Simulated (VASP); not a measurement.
All values below come from PBE GGA, VASP's PBE PAW potentials (set 64) (plane waves; VASP).

The input files of a VASP run:

KPOINTS:
```
Automatic mesh
0
G
  4 4 4
```

POSCAR:
```
SrSe
1
    0.0000000000     3.1200000000     3.1200000000
    3.1200000000     0.0000000000     3.1200000000
    3.1200000000     3.1200000000     0.0000000000
Sr Se
1 1
Direct
  0.0000000000   0.0000000000   0.0000000000
  0.5000000000   0.5000000000   0.5000000000
```

### INCAR
```
! general
SYSTEM = SrSe
PREC   = Normal
ENCUT  = 500
LREAL  = .False.
LASPH  = .True.

! electronic loop
EDIFF  = 1E-8
NELM   = 100
ALGO   = Normal

! smearing
ISMEAR = 0
SIGMA  = 0.01

! functional
GGA    = PE

! output
LWAVE  = .True.
LCHARG = .False.
```

POTCAR, in this order: Sr_sv_GW Se_GW (PBE.64 set). Program: vasp_std.

What does the run give for the energy per atom (σ→0), pressure, band gap (on the k-mesh)?

The energy per atom (σ→0) comes out as -6994 meV/atom. The band gap (on the k-mesh) is 2.19 eV and the pressure comes out as 1.26 GPa.

OSZICAR:
```
...
DAV:  11    -0.139877162121E+02   -0.28313E-04   -0.15308E-04   240   0.971E-02    0.622E-02
DAV:  12    -0.139877150349E+02    0.11772E-05   -0.38010E-06   272   0.170E-02    0.930E-02
DAV:  13    -0.139877144798E+02    0.55508E-06   -0.32560E-06   236   0.126E-02    0.177E-03
DAV:  14    -0.139877142990E+02    0.18088E-06   -0.21422E-07   220   0.306E-03    0.117E-02
DAV:  15    -0.139877143746E+02   -0.75681E-07   -0.41041E-08   224   0.145E-03    0.205E-03
DAV:  16    -0.139877143909E+02   -0.16270E-07   -0.31443E-09   124   0.362E-04    0.590E-04
DAV:  17    -0.139877143937E+02   -0.27367E-08   -0.41856E-10   120   0.153E-04
   1 F= -.13987714E+02 E0= -.13987714E+02  d E =-.185349E-28
```

The compound is SrSe in the rock salt structure. The cell was not relaxed at this level. The k-mesh is coarse (spacing up to 0.44 per Å, 2π included), so the numbers may not be converged in it.
